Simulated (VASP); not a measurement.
# LiTlI2 (R-3m) in VASP: single point with PBEsol

Aim: the single point of LiTlI2 with PBEsol.

All numbers are computed with VASP 6.6.1; they aren't measurements. Logs are shortened: lines on timing, memory, paths and dates and some standing lists are left out, and cuts for length are marked.

**1. The structure**

Symmetry: R-3m, No. 166, trigonal system. The conventional cell has a = 4.709 Å, b = 4.709 Å, c = 23.071 Å, α = 90.00°, β = 90.00°, γ = 120.00°. Li (site symmetry -3m) is surrounded by 6 I at 3.33 Å. Tl (site symmetry -3m) has 6 I at 3.33 Å as nearest neighbours. I (site symmetry 3m) is surrounded by 3 Li at 3.33 Å and 3 Tl at 3.33 Å.

The cell was built by a generator and needn't be a form met in nature.

**2. Single point, PBEsol**

INCAR

```
SYSTEM = LiTlI2
PREC = Accurate
ENCUT = 520
EDIFF = 1E-6
ISMEAR = 0
SIGMA = 0.1
LREAL = .False.
LASPH = .True.
NELM = 100
ALGO = Normal
ISIF = 2
LWAVE = .False.
LCHARG = .False.
GGA = PS
NBANDS = 23
```

KPOINTS

```
regular mesh
0
Gamma
  6 6 6
  0 0 0
```

POSCAR

```
LiTlI2
1.0
    2.3546660000      1.3594670000      7.6903060000
   -2.3546660000      1.3594670000      7.6903060000
    0.0000000000     -2.7189340000      7.6903060000
Li Tl I
1 1 2
Direct
    1.0000000000      0.0000000000      0.0000000000
    0.5000000000      0.5000000000      0.5000000000
    0.2500000000      0.2500000000      0.2500000000
    0.7500000000      0.7500000000      0.7500000000
```

Potentials or basis: VASP PAW PBE potentials, release 64 (Li_sv, Tl_d, I).

The run is started by

```console
> cat potpaw_PBE.64/Li_sv/POTCAR potpaw_PBE.64/Tl_d/POTCAR potpaw_PBE.64/I/POTCAR > POTCAR
> mpirun -np 1 vasp_std > vasp.out
```

OUTCAR:

```text
SYSTEM = LiTlI2
   PREC = Accurate
   ENCUT = 520
   EDIFF = 1E-6
   ISMEAR = 0
   LREAL = .False.
   LASPH = .True.
   NELM = 100
   ISIF = 2
   GGA = PS

 ion  position               nearest neighbor table
   1  0.000  0.000  0.000-
   2  0.500  0.500  0.500-   3 3.33   4 3.33   3 3.33   3 3.33   4 3.33   4 3.33
   3  0.250  0.250  0.250-   2 3.33   2 3.33   2 3.33
   4  0.750  0.750  0.750-   2 3.33   2 3.33   2 3.33

  LATTYP: Found a trigonal (rhomboedric) cell.
 ALAT       =     8.1568013871
 COS(alpha) =     0.8333332963

  Lattice vectors:

 A1 = (   2.3546660000,   1.3594670000,   7.6903060000)
 A2 = (  -2.3546660000,   1.3594670000,   7.6903060000)
 A3 = (   0.0000000000,  -2.7189340000,   7.6903060000)

Analysis of symmetry for initial positions (statically):
=====================================================================
 Subroutine PRICEL returns:
 Original cell was already a primitive cell.

 Routine SETGRP: Setting up the symmetry group for a
 trigonal (rhombohedral) supercell.

 Subroutine GETGRP returns: Found 12 space group operations
 (whereof 12 operations were pure point group operations)
 out of a pool of 12 trial point group operations.

The static configuration has the point symmetry D_3d.

Analysis of symmetry for dynamics (positions and initial velocities):
=====================================================================
 Subroutine PRICEL returns:
 Original cell was already a primitive cell.

 Routine SETGRP: Setting up the symmetry group for a
 trigonal (rhombohedral) supercell.

 Subroutine GETGRP returns: Found 12 space group operations
 (whereof 12 operations were pure point group operations)
 out of a pool of 12 trial point group operations.

The dynamic configuration has the point symmetry D_3d.

 Subroutine INISYM returns: Found 12 space group operations
 (whereof 12 operations are pure point group operations),
 and found     1 'primitive' translations

----------------------------------------------------------------------------------------

                                     Primitive cell

  volume of cell :     147.7042

  direct lattice vectors                    reciprocal lattice vectors
     2.354666000  1.359467000  7.690306000     0.212344341  0.122597067  0.043344612
    -2.354666000  1.359467000  7.690306000    -0.212344341  0.122597067  0.043344612
     0.000000000 -2.718934000  7.690306000     0.000000000 -0.245194134  0.043344612

  length of vectors
     8.156801387  8.156801387  8.156801363     0.248995814  0.248995814  0.248995820

  position of ions in fractional coordinates (direct lattice)
     0.000000000  0.000000000  0.000000000
     0.500000000  0.500000000  0.500000000
     0.250000000  0.250000000  0.250000000
     0.750000000  0.750000000  0.750000000

  ion indices of the primitive-cell ions
   primitive index   ion index
                 1           1
                 2           2
                 3           3
                 4           4

----------------------------------------------------------------------------------------

 KPOINTS: regular mesh

Automatic generation of k-mesh.
 Grid dimensions read from file:
 generate k-points for:    6    6    6

 Generating k-lattice:

  Cartesian coordinates                     Fractional coordinates (reciprocal lattice)
     0.035390723  0.020432844  0.007224102     0.166666667 -0.000000000  0.000000000
    -0.035390723  0.020432844  0.007224102    -0.000000000  0.166666667  0.000000000
     0.000000000 -0.040865689  0.007224102     0.000000000  0.000000000  0.166666667

  Length of vectors
     0.041499302  0.041499302  0.041499303

  Shift w.r.t. Gamma in fractional coordinates (k-lattice)
     0.000000000  0.000000000  0.000000000

 Subroutine IBZKPT returns following result:
 ===========================================

 Found     32 irreducible k-points:

 Following reciprocal coordinates:
            Coordinates               Weight
  0.000000  0.000000  0.000000      1.000000
  0.166667  0.000000 -0.000000      6.000000
  0.333333  0.000000 -0.000000      6.000000
  0.500000  0.000000  0.000000      3.000000
  0.166667  0.166667 -0.000000      6.000000
  0.333333  0.166667  0.000000     12.000000
[... 16 lines left out ...]
  0.500000  0.500000  0.166667      6.000000
 -0.333333  0.500000  0.166667     12.000000
 [... further k-points ...]
   k-points           NKPTS =     32   k-points in BZ     NKDIM =     32   number of bands    NBANDS=     23
   number of dos      NEDOS =    301   number of ions     NIONS =      4
   total plane-waves  NPLWV = 262144
   dimension x,y,z NGX =    64 NGY =   64 NGZ =   64
   dimension x,y,z NGXF=   128 NGYF=  128 NGZF=  128
   ions per type =               1   1   2
   NGX,Y,Z   is equivalent  to a cutoff of  13.04, 13.04, 13.04 a.u.
   NGXF,Y,Z  is equivalent  to a cutoff of  26.09, 26.09, 26.09 a.u.
 SYSTEM =  LiTlI2
   PREC   = accura    normal or accurate (medium, high low for compatibility)
   ISTART =      0    job   : 0-new  1-cont  2-samecut
   ICHARG =      2    charge: 1-file 2-atom 10-const
   ISPIN  =      1    spin polarized calculation?
   LNONCOLLINEAR =      F non collinear calculations
   LSORBIT =      F    spin-orbit coupling
   LASPH  =      T    aspherical Exc in radial PAW
   ENCUT  =  520.0 eV  38.22 Ry    6.18 a.u.  15.17 15.17 15.17*2*pi/ulx,y,z
   NELM   =    100;   NELMIN=  2; NELMDL= -5     # of ELM steps
   EDIFF  = 0.1E-05   stopping-criterion for ELM
   LREAL  =      F    real-space projection
   EDIFFG = 0.1E-04   stopping-criterion for IOM
   NSW    =      0    number of steps for IOM
   IBRION =     -1    ionic relax: 0-MD 1-quasi-New 2-CG
   NFREE  =      0    steps in history (QN), initial steepest desc. (CG)
   ISIF   =      2    stress and relaxation
   ISYM   =      2    0-nonsym 1-usesym 2-fastsym
   POTIM  = 0.5000    time-step for ionic-motion
   TEBEG  =    0.0;   TEEND  =   0.0 temperature during run
   PSTRESS=    0.0 pullay stress
   NELECT =      30.0000    total number of electrons
   NUPDOWN=      -1.0000    fix difference up-down
   EMIN   =  10.00;   EMAX   =-10.00  energy-range for DOS
   EFERMI =   0.00;   METHOD = LEGACY
   ISMEAR =     0;   SIGMA  =   0.10  broadening in eV -4-tet -1-fermi 0-gaus
   EFERMI_NEDOS =   21; number of points for ismear=-14 and -15
   IALGO  =     38    algorithm
   IMIX   =      4    mixing-type and parameters
     AMIX     =   0.40;   BMIX     =  1.00
     AMIX_MAG =   1.60;   BMIX_MAG =  1.00
  volume/ion in A,a.u.               =      36.93       249.19
  Fermi-wavevector in a.u.,A,eV,Ry     =   0.962316  1.818513 12.599699  0.926052
  Thomas-Fermi vector in A             =   2.091764
   LORBIT       =      0    0 simple, 1 ext, 2 COOP (PROOUT), +10 PAW based schemes
   GGA     = PS    functional components
   LHFCALC =     F    Hartree Fock is set to
   AEXX    =    0.0000 exact exchange contribution
   IVDW    =     0    specifies the selected vdW correction
   LEPSILON=     F    determine dielectric tensor
   LRPA    =     F    only Hartree local field effects (RPA)
 non-spin polarized calculation
 Gauss-broadening in eV      SIGMA  =   0.10
  energy-cutoff  :      520.00
  volume of cell :      147.70
 maximum number of plane-waves:      4018
 NGX is ok and might be reduce to    64
   NGX = 31   NGY = 31   NGZ = 31

 number of electron      29.9999999 magnetization

 Free energy of the ion-electron system (eV)
  ---------------------------------------------------
  ext. energy  EPLUGINS =         0.00000000
  ---------------------------------------------------
  free energy    TOTEN  =       -11.30086375 eV

  energy without entropy =      -11.30086375  energy(sigma->0) =      -11.30086375

 E-fermi :   2.5270     XC(G=0):  -7.9922

 val. band max:        2.0122693866   @ k =   0.5000   0.5000   0.5000
 cond. band min:       4.5570737971   @ k =   0.5000   0.5000   0.5000
 fundamental gap:      2.5448044105
 Fermi energy:         2.5270412661

 k-point     1 :       0.0000    0.0000    0.0000
  band No.  band energies     occupation
      1     -44.0408      2.00000
      2      -9.9340      2.00000
      3      -9.6007      2.00000
      4      -7.9237      2.00000
      5      -7.9237      2.00000
      6      -7.8858      2.00000
[... 15 lines left out ...]
     22       9.1443      0.00000
     23       9.1444      0.00000

 k-point     2 :       0.1667    0.0000   -0.0000
  band No.  band energies     occupation
      1     -44.0408      2.00000
      2      -9.8641      2.00000
      3      -9.6077      2.00000
      4      -7.9181      2.00000
      5      -7.8892      2.00000
      6      -7.8770      2.00000
[... 15 lines left out ...]
     22       8.5582      0.00000
     23       8.9534      0.00000

 k-point     3 :       0.3333    0.0000   -0.0000
  band No.  band energies     occupation
      1     -44.0408      2.00000
      2      -9.7314      2.00000
      3      -9.6023      2.00000
      4      -7.9127      2.00000
      5      -7.8866      2.00000
      6      -7.8624      2.00000
[... 15 lines left out ...]
     22       8.4105      0.00000
     23       8.9929      0.00000

 k-point     4 :       0.5000    0.0000    0.0000
  band No.  band energies     occupation
      1     -44.0408      2.00000
      2      -9.6936      2.00000
      3      -9.5638      2.00000
      4      -7.9122      2.00000
      5      -7.8895      2.00000
      6      -7.8566      2.00000
[... 15 lines left out ...]
     22       8.4368      0.00000
     23       9.2856      0.00000

 k-point     5 :       0.1667    0.1667   -0.0000
  band No.  band energies     occupation
      1     -44.0408      2.00000
      2      -9.8579      2.00000
      3      -9.6150      2.00000
      4      -7.9181      2.00000
      5      -7.8885      2.00000
      6      -7.8775      2.00000
[... 434 lines left out ...]
 k-point    22 :      -0.1667    0.3333    0.1667
  band No.  band energies     occupation
      1     -44.0408      2.00000
      2      -9.6509      2.00000
      3      -9.6129      2.00000
      4      -7.8849      2.00000
      5      -7.8801      2.00000
      6      -7.8604      2.00000
[... 15 lines left out ...]
     22       8.6303      0.00000
     23      10.0084      0.00000

 k-point    23 :       0.5000    0.5000    0.1667
  band No.  band energies     occupation
      1     -44.0408      2.00000
      2      -9.6728      2.00000
      3      -9.6621      2.00000
      4      -7.9125      2.00000
      5      -7.8864      2.00000
      6      -7.8620      2.00000
[... 15 lines left out ...]
     22       8.9841      0.00000
     23       9.1406      0.00000

 k-point    24 :      -0.3333    0.5000    0.1667
  band No.  band energies     occupation
      1     -44.0408      2.00000
      2      -9.6547      2.00000
      3      -9.6074      2.00000
      4      -7.8838      2.00000
      5      -7.8801      2.00000
      6      -7.8602      2.00000
[... 15 lines left out ...]
     22       8.5916      0.00000
     23       9.3197      0.00000

 [... further k-points ...]
[... 5 lines left out ...]
  --------------------------------------------------------------------------------------
  -------------------------------------------------------------------------------------
  Total       -0.5909975     -0.5909974     -0.5712090      0.0000000      0.0000000      0.0000000
  in kB       -6.4106688     -6.4106683     -6.1960190      0.0000000      0.0000000      0.0000000
  external PRESSURE =      -6.3391187 kB  Pullay stress =       0.0000000 kB

 VOLUME and BASIS-vectors are now :
 -----------------------------------------------------------------------------
  energy-cutoff  :      520.00
  volume of cell :      147.70
      direct lattice vectors                 reciprocal lattice vectors
     2.354666000  1.359467000  7.690306000     0.212344341  0.122597067  0.043344612
    -2.354666000  1.359467000  7.690306000    -0.212344341  0.122597067  0.043344612
     0.000000000 -2.718934000  7.690306000     0.000000000 -0.245194134  0.043344612

 POSITION                                       TOTAL-FORCE (eV/Angst)
 -----------------------------------------------------------------------------------
      0.00000      0.00000      0.00000         0.000000     -0.000000      0.000000
      0.00000      0.00000     11.53546         0.000000     -0.000000      0.000000
      0.00000      0.00000      5.76773         0.000000      0.000000      0.706923
      0.00000      0.00000     17.30319         0.000000      0.000000     -0.706923
 -----------------------------------------------------------------------------------
    total drift:                                0.000000      0.000000     -0.000000

  FREE ENERGIE OF THE ION-ELECTRON SYSTEM (eV)
  ---------------------------------------------------
  free  energy   TOTEN  =       -11.3008637511 eV

  energy  without entropy=      -11.3008637511  energy(sigma->0) =      -11.30086375
```

Wall time 3 min (1 thread of AMD EPYC 9R45 (Zen 5), shared host); peak memory 0.56 GiB.

Results:

* Free energy: -11.3009 eV
* Largest force: 0.707 eV/Å
* Band gap on the k mesh: 2.54 eV, direct

Forces in eV/Å, atoms in the order of the input:
```
Li   0.000  0.000  0.000
Tl   0.000  0.000  0.000
I    0.000  0.000  0.707
I    0.000  0.000 -0.707
```

Caveat: the cutoff is under 1.25 times the usual one of these potentials, so pressure, stress and relaxed cells hold a basis-set (Pulay) error; the PAW data sets were made with another functional, which shifts forces and pressure a little; spin-orbit coupling is left out, which as a rule narrows the gap of such compounds by several tenths of an eV. A k mesh can miss the band edges.
